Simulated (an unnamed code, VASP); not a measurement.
# CuPd2F: VASP beside the unnamed code, part 2 of 2

Aim: how closely do two programs agree when they are given the same cell, functional and k mesh? The cell is generated by rule, not measured, and may not be a known phase. The cell is taken from a series of VASP runs on this material, whose earlier steps may have relaxed, scaled or displaced it; both programs get it as it stands.

VASP 6.6.1 and the unnamed code.

So far. Step 5 (unnamed code: single point, PBE): The run ends at a pressure of 0.04 GPa.

### Step 6. VASP: single point, PBE

Level of this step: PBE, no spin polarisation; plane waves and PAW (Cu, Pd, F); invented cell (VASP).

The same cell, functional, mesh and smearing now go to VASP, with its own data sets and cutoff.

The input, INCAR:

```
SYSTEM = CuPd2F
PREC = Accurate
ENCUT = 520
EDIFF = 1E-06
NELM = 100
ISMEAR = -5
SIGMA = 0.05
LREAL = .FALSE.
ALGO = Normal
GGA = PE
LORBIT = 11
LWAVE = .FALSE.
LCHARG = .FALSE.
KPAR = 2
NEDOS = 2001
```

The input, POSCAR:

```
CuPd2F
1.0
    4.5847834003      0.0000000000      0.0000000000
   -2.2923917002      3.9705388978      0.0000000000
    0.0000000000      0.0000000000      3.7092636661
Cu Pd F
1 2 1
Direct
    0.0000000000      0.0000000000      0.5000000000
    0.3333333300      0.6666666700      0.0000000000
    0.6666666700      0.3333333300      0.0000000000
    0.0000000000      0.0000000000      0.0000000000
```

The input, KPOINTS:

```
Automatic mesh
0
Gamma
8 8 9
0 0 0
```

PAW data sets: Cu, Pd and F (PBE family, release 64).

The run is started by

```
$ mpirun -np 2 vasp_std
```

Numbers of over 12 decimals in the logs are rounded to 6 here.

Output:

```text
[... set-up lines as in an earlier step ...]
 entering main loop
       N       E                     dE             d eps       ncg     rms          rms(c)
DAV:   1     0.302193756434E+03    0.30219E+03   -0.18163E+04  2300   0.193E+03
DAV:   2     0.901317651655E+01   -0.29318E+03   -0.28026E+03  2519   0.401E+02
DAV:   3    -0.169059780503E+02   -0.25919E+02   -0.25040E+02  3044   0.117E+02
DAV:   4    -0.175959045289E+02   -0.68993E+00   -0.68752E+00  2521   0.195E+01
[...]
DAV:  22    -0.150144129848E+02    0.16220E-05   -0.10608E-07  1185   0.675E-03    0.316E-04
DAV:  23    -0.150144142374E+02   -0.12526E-05   -0.49707E-08  1192   0.586E-03    0.389E-04
DAV:  24    -0.150144140966E+02    0.14077E-06   -0.23050E-08  1178   0.206E-03
   1 F= -.15014414E+02 E0= -.15014414E+02  d E =0.000000E+00
 -----------------------------------------------------------------------------
|                                                                             |
|           W    W    AA    RRRRR   N    N  II  N    N   GGGG   !!!           |
|           W    W   A  A   R    R  NN   N  II  NN   N  G    G  !!!           |
|           W    W  A    A  R    R  N N  N  II  N N  N  G       !!!           |
|           W WW W  AAAAAA  RRRRR   N  N N  II  N  N N  G  GGG   !            |
|           WW  WW  A    A  R   R   N   NN  II  N   NN  G    G                |
|           W    W  A    A  R    R  N    N  II  N    N   GGGG   !!!           |
|                                                                             |
|     Tetrahedron method does not include variations of the Fermi             |
|     occupations, so forces and stress will be inaccurate. We suggest        |
|     using a different smearing scheme ISMEAR = 1 or 2 for metals in         |
|     relaxations.                                                            |
|                                                                             |
 -----------------------------------------------------------------------------
```

Hardware: 2 MPI ranks of Intel Xeon 6975P-C (Granite Rapids), shared host.

From OUTCAR (step 6):

```text
  Total        0.1127501      0.1127501      0.0072168     -0.0000000     -0.0000000      0.0000000
  in kB        2.6752949      2.6752949      0.1712377     -0.0000000     -0.0000000      0.0000000
  external PRESSURE =       1.8406092 kB  Pullay stress =       0.0000000 kB

 POSITION                                       TOTAL-FORCE (eV/Angst)
 -----------------------------------------------------------------------------------
      0.00000      0.00000      1.85463         0.000000      0.000000      0.000000
     -0.00000      2.64703      0.00000        -0.000000      0.000000      0.000000
      2.29239      1.32351      0.00000         0.000000     -0.000000     -0.000000
      0.00000      0.00000      0.00000        -0.000000      0.000000      0.000000
 -----------------------------------------------------------------------------------
    total drift:                                0.000000      0.000000     -0.000000

  FREE ENERGIE OF THE ION-ELECTRON SYSTEM (eV)
  ---------------------------------------------------
  free  energy   TOTEN  =       -15.0144140966 eV

  energy  without entropy=      -15.0144140966  energy(sigma->0) =      -15.01441410

[... 1 part as in an earlier step ...]

[... 2 further parts left out ...]
[key lines of the parts left out:]
E-fermi :   4.5425
```

The DOS at the Fermi level is high for the number of transition-metal atoms. It is one value on this mesh and may be a narrow spike; if it stands, a magnetic instability is possible, which a run without spin can't show. With tetrahedra the forces and stress of a metal are not exact derivatives of the energy.

### Step 7. Comparison

Compared:

```tsv
quantity	unnamed code	VASP	difference
pressure (GPa)	0.04	0.18	-0.15
pressure without the unnamed code's Pulay correction (GPa)	-0.20	0.18	-0.38
```

The unnamed code's pressure holds a Pulay correction of 0.23 GPa; VASP's holds none.

### Step 8. VASP: band structure, PBE, spin-orbit coupling

With cell and atoms fixed, the geometry can't cause a difference; cores, projectors, grids and the points listed under the comparison can.

The input, INCAR:

```
SYSTEM = CuPd2F
PREC = Accurate
ENCUT = 520
EDIFF = 1E-06
NELM = 100
ISMEAR = 0
SIGMA = 0.05
LREAL = .FALSE.
ALGO = Normal
GGA = PE
LNONCOLLINEAR = .TRUE.
MAGMOM = 0 0 0 0 0 0 0 0 0 0 0 0
NBANDS = 50
GGA_COMPAT = .FALSE.
LASPH = .TRUE.
LSORBIT = .TRUE.
LMAXMIX = 4
LORBIT = 11
LWAVE = .FALSE.
LCHARG = .FALSE.
KPAR = 2
```

POSCAR is that of step 6.

The input, KPOINTS:

```
Automatic mesh
0
Gamma
5 5 5
0 0 0
```

The input, KPOINTS_OPT:

```
Line mode
16
Line-mode
Reciprocal
  0.00000000   0.00000000   0.00000000 GAMMA
  0.50000000   0.00000000   0.00000000 M

  0.50000000   0.00000000   0.00000000 M
  0.33333333   0.33333333   0.00000000 K

  0.33333333   0.33333333   0.00000000 K
  0.00000000   0.00000000   0.00000000 GAMMA

  0.00000000   0.00000000   0.00000000 GAMMA
  0.00000000   0.00000000   0.50000000 A

  0.00000000   0.00000000   0.50000000 A
  0.50000000   0.00000000   0.50000000 L

  0.50000000   0.00000000   0.50000000 L
  0.33333333   0.33333333   0.50000000 H

  0.33333333   0.33333333   0.50000000 H
  0.00000000   0.00000000   0.50000000 A

  0.50000000   0.00000000   0.50000000 L
  0.50000000   0.00000000   0.00000000 M

  0.33333333   0.33333333   0.00000000 K
  0.33333333   0.33333333   0.50000000 H
```

The run is started by

```
$ mpirun -np 2 vasp_ncl
```

Output:

```text
[... set-up lines as in an earlier step ...]
 entering main loop
       N       E                     dE             d eps       ncg     rms          rms(c)
DAV:   1     0.387811122572E+03    0.38781E+03   -0.17081E+04  1500   0.180E+03
DAV:   2     0.339161754150E+02   -0.35389E+03   -0.32285E+03  1628   0.428E+02
DAV:   3    -0.147544152377E+02   -0.48671E+02   -0.44040E+02  1656   0.166E+02
DAV:   4    -0.176459378376E+02   -0.28915E+01   -0.28302E+01  2000   0.422E+01
[...]
DAV:  16    -0.151095305849E+02   -0.99400E-05   -0.39993E-05  2138   0.185E-01    0.243E-02
DAV:  17    -0.151095249972E+02    0.55878E-05   -0.12144E-05  1720   0.105E-01    0.904E-03
DAV:  18    -0.151095244772E+02    0.51991E-06   -0.80983E-06  1800   0.822E-02
   1 F= -.15109524E+02 E0= -.15106165E+02  d E =-.671804E-02  mag=     0.0000    -0.0000    -0.0000
 Start KPOINTS_OPT (optional k-point list driver)
k-point batch [1-15\144]
       N       E                     dE             ncg
DAV:   1     0.658760349995E+04    0.19950E+04     1500
DAV:   2     0.127058774755E+04   -0.53170E+04     1624
DAV:   3     0.553924186722E+03   -0.71666E+03     1660
DAV:   4     0.516128775400E+03   -0.37795E+02     1878
DAV:   5     0.514940019522E+03   -0.11888E+01     1988
DAV:   6     0.514878042735E+03   -0.61977E-01     2084
DAV:   7     0.514877258378E+03   -0.78436E-03     2044
DAV:   8     0.514877243026E+03   -0.15351E-04     1924
DAV:   9     0.514877242816E+03   -0.21054E-06     1080
[...]
k-point batch [136-144\144]
       N       E                     dE             ncg
DAV:   1     0.987782562971E+04   -0.77051E+04      900
DAV:   2     0.680950044960E+04   -0.30683E+04      986
DAV:   3     0.638786626996E+04   -0.42163E+03      988
DAV:   4     0.636401189673E+04   -0.23854E+02     1100
DAV:   5     0.636336424148E+04   -0.64766E+00     1054
DAV:   6     0.636332976748E+04   -0.34474E-01     1178
DAV:   7     0.636332883327E+04   -0.93420E-03     1120
DAV:   8     0.636332879687E+04   -0.36404E-04     1170
DAV:   9     0.636332879666E+04   -0.21156E-06      558
```

Parts of OUTCAR (step 8):

```text
  Total        0.1258104      0.1258104      0.2401760     -0.0000000      0.0000000      0.0000000
  in kB        2.9851833      2.9851833      5.6988096     -0.0000000      0.0000000      0.0000000
  external PRESSURE =       3.8897254 kB  Pullay stress =       0.0000000 kB

 POSITION                                       TOTAL-FORCE (eV/Angst)
 -----------------------------------------------------------------------------------
      0.00000      0.00000      1.85463        -0.000000      0.000000      0.000000
     -0.00000      2.64703      0.00000         0.000000     -0.000000      0.000000
      2.29239      1.32351      0.00000        -0.000000     -0.000000      0.000000
      0.00000      0.00000      0.00000        -0.000000      0.000000      0.000000
 -----------------------------------------------------------------------------------
    total drift:                                0.000000      0.000000      0.000000

  FREE ENERGIE OF THE ION-ELECTRON SYSTEM (eV)
  ---------------------------------------------------
  free  energy   TOTEN  =       -15.1095244772 eV

  energy  without entropy=      -15.1028064378  energy(sigma->0) =      -15.10616546

 magnetization (x)
# of ion       s       p       d       tot
------------------------------------------
    1       -0.000   0.000  -0.000  -0.000
    2       -0.000   0.000  -0.000  -0.000
    3        0.000   0.000  -0.000  -0.000
    4       -0.000  -0.000   0.000  -0.000
--------------------------------------------------
tot         -0.000   0.000  -0.000  -0.000

 magnetization (y)
# of ion       s       p       d       tot
------------------------------------------
    1        0.000  -0.000   0.000   0.000
    2        0.000   0.000  -0.000  -0.000
    3        0.000   0.000   0.000   0.000
    4        0.000   0.000   0.000   0.000
--------------------------------------------------
tot          0.000   0.000   0.000   0.000

 magnetization (z)
# of ion       s       p       d       tot
------------------------------------------
    1        0.000   0.000  -0.000   0.000
    2        0.000   0.000   0.000   0.000
    3        0.000   0.000   0.000   0.000
    4        0.000   0.000   0.000   0.000
--------------------------------------------------
tot          0.000   0.000  -0.000   0.000

[... 1 part as in an earlier step ...]

[... 2 further parts left out ...]
[key lines of the parts left out:]
E-fermi :   4.4924
```

The run ends at a pressure of 0.39 GPa.

### Step 9. The unnamed code: band structure, PBE, spin-orbit coupling

The same cell, functional, mesh and smearing now go to the unnamed code, which takes its cutoff from its data sets.

The cell is taken from a series of VASP runs on this material, whose earlier steps may have relaxed, scaled or displaced it; both programs get it as it stands.

The input, input.yaml:

```yaml
crystal:
  lattice:
    - [4.5847834003, 0.0, 0.0]
    - [-2.2923917002, 3.9705388978, 0.0]
    - [0.0, 0.0, 3.7092636661]
  atoms:
    - { symbol: Cu, position: [0.0, 0.0, 0.5] }
    - { symbol: Pd, position: [0.33333333, 0.66666667, 0.0] }
    - { symbol: Pd, position: [0.66666667, 0.33333333, 0.0] }
    - { symbol: F, position: [0.0, 0.0, 0.0] }
hamiltonian:
  xc: pbe
  pseudopotentials: { kind: paw_fr }
magnetization:
  noncollinear: true
  spin_orbit: true
kpoints:
  mp_grid: { grid: [5, 5, 5] }
  band_path:
    path:
      - [0.0, 0.0, 0.0]
      - [0.13333, 0.0, 0.0]
      - [0.3, 0.0, 0.0]
      - [0.46667, 0.0, 0.0]
      - [0.46667, 0.06667, 0.0]
      - [0.41111, 0.17778, 0.0]
      - [0.35556, 0.28889, 0.0]
      - [0.28889, 0.28889, 0.0]
      - [0.17778, 0.17778, 0.0]
      - [0.06667, 0.06667, 0.0]
      - [0.0, 0.0, 0.03333]
      - [0.0, 0.0, 0.2]
      - [0.0, 0.0, 0.36667]
      - [0.0, 0.0, 0.5]
      - [0.16667, 0.0, 0.5]
      - [0.3, 0.0, 0.5]
      - [0.46667, 0.0, 0.5]
      - [0.46667, 0.06667, 0.5]
      - [0.41111, 0.17778, 0.5]
      - [0.35556, 0.28889, 0.5]
      - [0.28889, 0.28889, 0.5]
      - [0.17778, 0.17778, 0.5]
      - [0.06667, 0.06667, 0.5]
      - [0.5, 0.0, 0.46667]
      - [0.5, 0.0, 0.3]
      - [0.5, 0.0, 0.13333]
      - [0.33333, 0.33333, 0.0]
      - [0.33333, 0.33333, 0.16667]
      - [0.33333, 0.33333, 0.33333]
      - [0.33333, 0.33333, 0.5]
    npoints: 1
scf:
  occupations: { method: gaussian, width: 0.05 }
  n_extra_bands: 16
output:
  forces: true
  stress: true
  eigenvalues: true
```

The run is started by

```
$ dft run input.yaml --threads 2 --pin off --max-ram 4608MiB --backend cpu --events-out ev --progress --plain --runs-dir out
```

Output:

```text
[...]
non-collinear run that drives no moment, with spin-orbit: no starting moment large enough to seed its density (crystal.atoms[].spin), no starting occupations that ask for one, no magnetisation constraint and no magnetic field, so the semilocal B_xc is pinned to zero
Crystal: 4 atoms, lattice volume = 67.524 Å³
[...]
k-point 1: bands = [... 58 lower, 10.4297, 10.4297, 10.4696, 10.4696, 10.6041, 10.6041, 15.5397, 15.5397, ... 12 higher]
  k-point 2: bands = [... 58 lower, 10.3780, 10.3780, 10.8287, 10.8287, 11.2807, 11.2807, 13.3107, 13.3107, ... 12 higher]
  k-point 14: bands = [... 58 lower, 10.7273, 10.7273, 11.1267, 11.1267, 12.9551, 12.9551, 13.5361, 13.5361, ... 12 higher]
[key lines of the parts left out:]
SCF converged after 15 iterations
Magnetization: |M| = 0.0000 μB,  M = (+0.0000, +0.0000, +0.0000) μB
Free energy (F): -21379.986583 eV
Fermi energy:    10.869646 eV
P = ⅓ Tr σ = 0.1577 GPa (1.577 kbar)
```

The job ended after 46 s (2 threads of Arm Neoverse N1, shared host; peak memory 0.59 GiB).

### Step 10. Differences

What differs besides the data sets and the points named for the pairs above, as far as they apply: spin-orbit coupling enters by fully relativistic files in the unnamed code and inside the spheres in VASP; the data sets hold 62 valence electrons in the unnamed code (fully relativistic PAW (standard-fr) files) and 38 in VASP. Total energies have different zeros and are not compared.

Compared:

```tsv
quantity	unnamed code	VASP	difference
pressure (GPa)	0.16	0.39	-0.23
pressure without the unnamed code's Pulay correction (GPa)	-0.08	0.39	-0.47
```

Levels from 3 eV below to 2 eV above the Fermi level differ by 5 meV r.m.s. and 12 meV at most; each VASP level is matched to the nearest of the unnamed code, which flatters the figure a little. The unnamed code's pressure holds a Pulay correction of 0.24 GPa; VASP's holds none.

### Step 11. Summary of results

```yaml
r_m_s_difference_of_levels_near_the_fermi_level_band_structure_pbe: 9.3 meV
difference_in_pressure_single_point_pbe: -0.15 GPa
r_m_s_difference_of_levels_near_the_fermi_level_band_structure_pbe_spin_orbit_coupling: 5.0 meV
```

The difference in pressure is -0.15 GPa (single point, PBE), within the 1 GPa picked in this series as the mark of a large difference. Such differences can come from data sets, numerical settings and the points named under the comparisons, not from the functional's error against experiment.

[Lines on the potential files, build, host, timing and source positions are cut from VASP's logs without a mark.]

[Logs are printed without paths, hosts, clocks, repeated set-up lines and the standing remarks that a program may print on its own settings, such as how far it seeks lower states.]

[Hosts, paths, dates, database ids (printed as entryN), source tags and the programs' standing remarks are cut or masked in the printed files.]
